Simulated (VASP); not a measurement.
Level of theory: LDA (Ceperley-Alder, Perdew-Zunger), VASP's LDA PAW potentials (set 64) (plane waves; VASP).

A VASP calculation is set up with these files.

**INCAR**
```
SYSTEM = Rb2Te
PREC = Accurate; ENCUT = 400; LREAL = .FALSE.
LASPH = .TRUE.
EDIFF = 1E-7; NELM = 100; ALGO = Normal
LMAXMIX = 4
ISMEAR = 0; SIGMA = 0.05
IBRION = 6; NSW = 1; ISIF = 2
POTIM = 0.015; NFREE = 2
LWAVE = .FALSE.; LCHARG = .FALSE.
LPHON_DISPERSION = .TRUE.
```

POSCAR:
```
Rb2Te
1
    0.0000000000     8.2827261150     8.2827261150
    8.2827261150     0.0000000000     8.2827261150
    8.2827261150     8.2827261150     0.0000000000
Rb Te
16 8
Direct
  0.1250000000   0.1250000000   0.1250000000
  0.1250000000   0.1250000000   0.6250000000
  0.1250000000   0.6250000000   0.1250000000
  0.1250000000   0.6250000000   0.6250000000
  0.6250000000   0.1250000000   0.1250000000
  0.6250000000   0.1250000000   0.6250000000
  0.6250000000   0.6250000000   0.1250000000
  0.6250000000   0.6250000000   0.6250000000
  0.3750000000   0.3750000000   0.3750000000
  0.3750000000   0.3750000000   0.8750000000
  0.3750000000   0.8750000000   0.3750000000
  0.3750000000   0.8750000000   0.8750000000
  0.8750000000   0.3750000000   0.3750000000
  0.8750000000   0.3750000000   0.8750000000
  0.8750000000   0.8750000000   0.3750000000
  0.8750000000   0.8750000000   0.8750000000
  0.0000000000   0.0000000000   0.0000000000
  0.0000000000   0.0000000000   0.5000000000
  0.0000000000   0.5000000000   0.0000000000
  0.0000000000   0.5000000000   0.5000000000
  0.5000000000   0.0000000000   0.0000000000
  0.5000000000   0.0000000000   0.5000000000
  0.5000000000   0.5000000000   0.0000000000
  0.5000000000   0.5000000000   0.5000000000
```

**QPOINTS**
```
k-points along high-symmetry lines
13
Line-mode
Cartesian
  0.000000   0.000000   0.000000 ! GAMMA
  0.000000   0.120733   0.000000 ! X

  0.000000   0.120733   0.000000 ! X
  0.030183   0.120733   0.030183 ! U

  0.090550   0.090550  -0.000000 ! K
  0.000000   0.000000   0.000000 ! GAMMA

  0.000000   0.000000   0.000000 ! GAMMA
  0.060367   0.060367   0.060367 ! L

  0.060367   0.060367   0.060367 ! L
  0.060367   0.120733  -0.000000 ! W

  0.060367   0.120733  -0.000000 ! W
  0.000000   0.120733   0.000000 ! X
```

### KPOINTS
```
Automatic
0
Gamma
  2 2 2
0 0 0
```

POTCAR, in this order: Rb_sv Te (LDA.64 set). Program: vasp_std.

What VASP printed:

### OUTCAR
```
 ion  position               nearest neighbor table
   1  0.125  0.125  0.125-  17 3.59  18 3.59  19 3.59  21 3.59  14 4.14  15 4.14  10 4.14  11 4.14
                            12 4.14  13 4.14
   2  0.125  0.125  0.625-  17 3.59  18 3.59  20 3.59  22 3.59  14 4.14  16 4.14   9 4.14  11 4.14
                            12 4.14  13 4.14
   3  0.125  0.625  0.125-  17 3.59  19 3.59  20 3.59  23 3.59  15 4.14  16 4.14   9 4.14  10 4.14
                            12 4.14  13 4.14
   4  0.125  0.625  0.625-  18 3.59  19 3.59  20 3.59  24 3.59  15 4.14  16 4.14   9 4.14  10 4.14
                            11 4.14  14 4.14
   5  0.625  0.125  0.125-  17 3.59  21 3.59  22 3.59  23 3.59  15 4.14  16 4.14   9 4.14  10 4.14
                            11 4.14  14 4.14
   6  0.625  0.125  0.625-  18 3.59  21 3.59  22 3.59  24 3.59  15 4.14  16 4.14   9 4.14  10 4.14
                            12 4.14  13 4.14
   7  0.625  0.625  0.125-  19 3.59  21 3.59  23 3.59  24 3.59  14 4.14  16 4.14   9 4.14  11 4.14
                            12 4.14  13 4.14
   8  0.625  0.625  0.625-  20 3.59  22 3.59  23 3.59  24 3.59  14 4.14  15 4.14  10 4.14  11 4.14
                            12 4.14  13 4.14
   9  0.375  0.375  0.375-  20 3.59  22 3.59  23 3.59  24 3.59   6 4.14   7 4.14   2 4.14   3 4.14
                             4 4.14   5 4.14
  10  0.375  0.375  0.875-  19 3.59  21 3.59  23 3.59  24 3.59   6 4.14   8 4.14   1 4.14   3 4.14
                             4 4.14   5 4.14
  11  0.375  0.875  0.375-  18 3.59  21 3.59  22 3.59  24 3.59   7 4.14   8 4.14   1 4.14   2 4.14
                             4 4.14   5 4.14
  12  0.375  0.875  0.875-  17 3.59  21 3.59  22 3.59  23 3.59   7 4.14   8 4.14   1 4.14   2 4.14
                             3 4.14   6 4.14
  13  0.875  0.375  0.375-  18 3.59  19 3.59  20 3.59  24 3.59   7 4.14   8 4.14   1 4.14   2 4.14
                             3 4.14   6 4.14
  14  0.875  0.375  0.875-  17 3.59  19 3.59  20 3.59  23 3.59   7 4.14   8 4.14   1 4.14   2 4.14
                             4 4.14   5 4.14
  15  0.875  0.875  0.375-  17 3.59  18 3.59  20 3.59  22 3.59   6 4.14   8 4.14   1 4.14   3 4.14
                             4 4.14   5 4.14
  16  0.875  0.875  0.875-  17 3.59  18 3.59  19 3.59  21 3.59   6 4.14   7 4.14   2 4.14   3 4.14
                             4 4.14   5 4.14
  17  0.000  0.000  0.000-   1 3.59   2 3.59   3 3.59   5 3.59  12 3.59  14 3.59  15 3.59  16 3.59
  LATTYP: Found a face centered cubic cell.
 ALAT       =    16.5654522300
 Subroutine PRICEL returns following result:
  LATTYP: Found a face centered cubic cell.
 ALAT       =     8.2827261150
 Subroutine GETGRP returns: Found 48 space group operations
...
```

File OSZICAR:
```
       N       E                     dE             d eps       ncg     rms          rms(c)
DAV:   1     0.125242041869E+04    0.12524E+04   -0.67724E+04   690   0.112E+03
DAV:   2     0.557752492179E+02   -0.11966E+04   -0.11704E+04   907   0.261E+02
DAV:   3    -0.734107683910E+02   -0.12919E+03   -0.12890E+03   876   0.803E+01
DAV:   4    -0.781619028807E+02   -0.47511E+01   -0.47420E+01   948   0.174E+01
DAV:   5    -0.783971641088E+02   -0.23526E+00   -0.23522E+00  1020   0.328E+00    0.126E+01
DAV:   6    -0.727743133962E+02    0.56229E+01   -0.90836E+00   828   0.522E+00    0.958E+00
DAV:   7    -0.718143143546E+02    0.96000E+00   -0.79331E+00   851   0.402E+00    0.513E+00
DAV:   8    -0.718225584107E+02   -0.82441E-02   -0.11531E+00   812   0.172E+00    0.158E+00
DAV:   9    -0.718247810814E+02   -0.22227E-02   -0.76402E-02   876   0.518E-01    0.511E-01
DAV:  10    -0.718289995910E+02   -0.42185E-02   -0.61065E-03   966   0.124E-01    0.321E-01
DAV:  11    -0.718348065837E+02   -0.58070E-02   -0.39538E-03   830   0.137E-01    0.569E-02
DAV:  12    -0.718350917729E+02   -0.28519E-03   -0.15338E-04   876   0.282E-02    0.265E-02
DAV:  13    -0.718352057518E+02   -0.11398E-03   -0.10303E-04   798   0.174E-02    0.220E-02
DAV:  14    -0.718352062026E+02   -0.45080E-06   -0.20418E-05   884   0.860E-03    0.598E-03
DAV:  15    -0.718352064342E+02   -0.23157E-06   -0.21935E-06   697   0.284E-03    0.151E-03
DAV:  16    -0.718352064455E+02   -0.11301E-07   -0.15403E-07   548   0.951E-04
   1 F= -.71835206E+02 E0= -.71835206E+02  d E =-.117993E-12
 Found     2 degrees of freedom:
       N       E                     dE             d eps       ncg     rms          rms(c)
DAV:   1    -0.718342313175E+02    0.97512E-03   -0.43099E-01  1170   0.144E+00    0.845E-02
DAV:   2    -0.718349822202E+02   -0.75090E-03   -0.83476E-03  1254   0.204E-01    0.346E-02
DAV:   3    -0.718350328353E+02   -0.50615E-04   -0.67381E-04  1836   0.388E-02    0.201E-02
DAV:   4    -0.718350297917E+02    0.30436E-05   -0.83455E-06  1364   0.754E-03    0.113E-02
DAV:   5    -0.718350286613E+02    0.11304E-05   -0.64525E-06  1292   0.743E-03    0.321E-03
DAV:   6    -0.718350287788E+02   -0.11744E-06   -0.20766E-06  1676   0.274E-03    0.228E-03
DAV:   7    -0.718350287291E+02    0.49677E-07   -0.13745E-07   956   0.125E-03
   2 F= -.71835029E+02 E0= -.71835029E+02  d E =-.115113E-12
       N       E                     dE             d eps       ncg     rms          rms(c)
DAV:   1    -0.718321929227E+02    0.28359E-02   -0.13982E+00  1162   0.230E+00    0.160E-01
DAV:   2    -0.718348757551E+02   -0.26828E-02   -0.29504E-02  1224   0.380E-01    0.646E-02
DAV:   3    -0.718350397790E+02   -0.16402E-03   -0.21262E-03  1820   0.717E-02    0.369E-02
DAV:   4    -0.718350307164E+02    0.90627E-05   -0.33563E-05  1356   0.151E-02    0.202E-02
DAV:   5    -0.718350286708E+02    0.20455E-05   -0.18291E-05  1292   0.129E-02    0.594E-03
DAV:   6    -0.718350288410E+02   -0.17020E-06   -0.66583E-06  1756   0.559E-03    0.359E-03
DAV:   7    -0.718350287681E+02    0.72923E-07   -0.54674E-07  1380   0.210E-03
   3 F= -.71835029E+02 E0= -.71835029E+02  d E =-.113057E-12
       N       E                     dE             d eps       ncg     rms          rms(c)
DAV:   1    -0.718337246617E+02    0.13042E-02   -0.55102E-01   932   0.153E+00    0.152E-01
DAV:   2    -0.718349335260E+02   -0.12089E-02   -0.13332E-02   980   0.261E-01    0.648E-02
DAV:   3    -0.718349555118E+02   -0.21986E-04   -0.64191E-04  1424   0.505E-02    0.436E-02
DAV:   4    -0.718349266884E+02    0.28823E-04   -0.86324E-05  1160   0.293E-02    0.179E-02
DAV:   5    -0.718349280098E+02   -0.13213E-05   -0.24434E-05  1064   0.120E-02    0.517E-03
DAV:   6    -0.718349275991E+02    0.41064E-06   -0.19327E-06  1376   0.325E-03    0.350E-03
DAV:   7    -0.718349272866E+02    0.31252E-06   -0.41399E-07   848   0.210E-03    0.118E-03
DAV:   8    -0.718349272013E+02    0.85283E-07   -0.23667E-07   800   0.150E-03
   4 F= -.71834927E+02 E0= -.71834927E+02  d E =-.111168E-12
       N       E                     dE             d eps       ncg     rms          rms(c)
DAV:   1    -0.718342730140E+02    0.65427E-03   -0.46409E-01   932   0.775E-01    0.273E-01
DAV:   2    -0.718351168842E+02   -0.84387E-03   -0.11654E-02  1018   0.144E-01    0.117E-01
DAV:   3    -0.718350202628E+02    0.96621E-04   -0.43014E-04  1264   0.449E-02    0.757E-02
DAV:   4    -0.718349210082E+02    0.99255E-04   -0.34877E-04  1093   0.596E-02    0.327E-02
DAV:   5    -0.718349280236E+02   -0.70154E-05   -0.81890E-05  1032   0.216E-02    0.782E-03
DAV:   6    -0.718349272828E+02    0.74074E-06   -0.49771E-06  1176   0.432E-03    0.514E-03
DAV:   7    -0.718349272070E+02    0.75797E-07   -0.27554E-06  1080   0.440E-03    0.152E-03
DAV:   8    -0.718349271160E+02    0.90988E-07   -0.89485E-07   872   0.308E-03
   5 F= -.71834927E+02 E0= -.71834927E+02  d E =-.134488E-12
```

File OUTCAR:
```
------------------------ aborting loop because EDIFF is reached ----------------------------------------
  FORCE on cell =-STRESS in cart. coord.  units (eV):
  Direction    XX          YY          ZZ          XY          YZ          ZX
  --------------------------------------------------------------------------------------
  Total       -0.4216078     -0.4205019     -0.4205019      0.0000000     -0.0000000      0.0000000
  in kB       -0.5943870     -0.5928280     -0.5928280      0.0000000     -0.0000000      0.0000000
  external PRESSURE =      -0.5933476 kB  Pullay stress =       0.0000000 kB
  volume of cell :     1136.45
      direct lattice vectors                 reciprocal lattice vectors
     0.000000000  8.282726115  8.282726115    -0.060366598  0.060366598  0.060366598
     8.282726115  0.000000000  8.282726115     0.060366598 -0.060366598  0.060366598
     8.282726115  8.282726115  0.000000000     0.060366598  0.060366598 -0.060366598
 POSITION                                       TOTAL-FORCE (eV/Angst)
 -----------------------------------------------------------------------------------
      2.07068      2.07068      2.07068        -0.004279     -0.002652     -0.002652
      6.21204      6.21204      2.07068        -0.004366     -0.002792      0.002792
      6.21204      2.07068      6.21204        -0.004366      0.002792     -0.002792
     10.35341      6.21204      6.21204         0.000251      0.000264      0.000264
      2.07068      6.21204      6.21204        -0.004279      0.002652      0.002652
      6.21204     10.35341      6.21204         0.000249      0.000262     -0.000262
      6.21204      6.21204     10.35341         0.000249     -0.000262      0.000262
     10.35341     10.35341     10.35341         0.000251     -0.000264     -0.000264
      6.21204      6.21204      6.21204         0.000249     -0.000262     -0.000262
     10.35341     10.35341      6.21204         0.000251     -0.000264      0.000264
     10.35341      6.21204     10.35341         0.000251      0.000264     -0.000264
     14.49477     10.35341     10.35341        -0.004366      0.002792      0.002792
      6.21204     10.35341     10.35341         0.000249      0.000262      0.000262
     10.35341     14.49477     10.35341        -0.004279      0.002652     -0.002652
     10.35341     10.35341     14.49477        -0.004279     -0.002652      0.002652
     14.49477     14.49477     14.49477        -0.004366     -0.002792     -0.002792
     -0.01500      0.00000      0.00000         0.037078      0.000000     -0.000000
      4.14136      4.14136      0.00000        -0.001961     -0.002576     -0.000000
      4.14136      0.00000      4.14136        -0.001961      0.000000     -0.002576
      8.28273      4.14136      4.14136         0.001804      0.000000     -0.000000
      0.00000      4.14136      4.14136         0.001804      0.000000      0.000000
      4.14136      8.28273      4.14136        -0.001961      0.000000      0.002576
      4.14136      4.14136      8.28273        -0.001961      0.002576     -0.000000
      8.28273      8.28273      8.28273        -0.000261      0.000000     -0.000000
 -----------------------------------------------------------------------------------
    total drift:                                0.000547     -0.000001     -0.000001
  FREE ENERGIE OF THE ION-ELECTRON SYSTEM (eV)
  ---------------------------------------------------
  free  energy   TOTEN  =       -71.8349271160 eV

  energy  without entropy=      -71.8349271160  energy(sigma->0) =      -71.83492712
```
(Selected blocks of OUTCAR.)

The cell is a supercell, built from a database entry that may be metastable or hypothetical.
